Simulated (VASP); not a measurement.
A run of VASP 6.6.1 is set up as follows.

INCAR

```
PREC = Accurate
ENCUT = 520
EDIFF = 1E-7
ISMEAR = 0
SIGMA = 0.1
LREAL = False
LASPH = True
NELM = 150
ALGO = Normal
ISIF = 2
LWAVE = False
LCHARG = False
ISPIN = 2
MAGMOM = 0 0 0.7 0.7 0.7
LORBIT = 11
GGA = PE
NBANDS = 31
```

File KPOINTS:

```
Automatic mesh
0
Gamma
  6 6 10
```

The input POSCAR:

```
Ba2O3
1.0
    6.8511789562      0.0000000000      0.0000000000
   -3.4255894781      5.9332950220      0.0000000000
    0.0000000000      0.0000000000      3.5833659329
Ba O
2 3
Direct
    0.6666666667      0.3333333333      0.0000000000
    0.3333333333      0.6666666667      0.0000000000
    0.5000000000      0.5000000000      0.5000000000
    0.5000000000      0.0000000000      0.5000000000
    0.0000000000      0.5000000000      0.5000000000
```

Potentials or basis: VASP PAW PBE potentials, release 64 (Ba_sv, O).

Launch:

```bash
$ cat potpaw_PBE.64/Ba_sv/POTCAR potpaw_PBE.64/O/POTCAR > POTCAR
$ mpirun -np 1 vasp_std > vasp.out
```

(1) Estimate the site moments.

(2) Predict the pressure.

(3) Estimate the net moment.

Answers

(1) Ba +0.01; O +0.53 μB.

(2) 1.2 GPa.

(3) 2.00 μB per cell.

Time and hardware: the PBE single point behind this (5 atoms in its input) took 3.8 min of wall time on one MPI rank of Intel Xeon 6975P-C (Granite Rapids). The host was shared, so the time is rough.
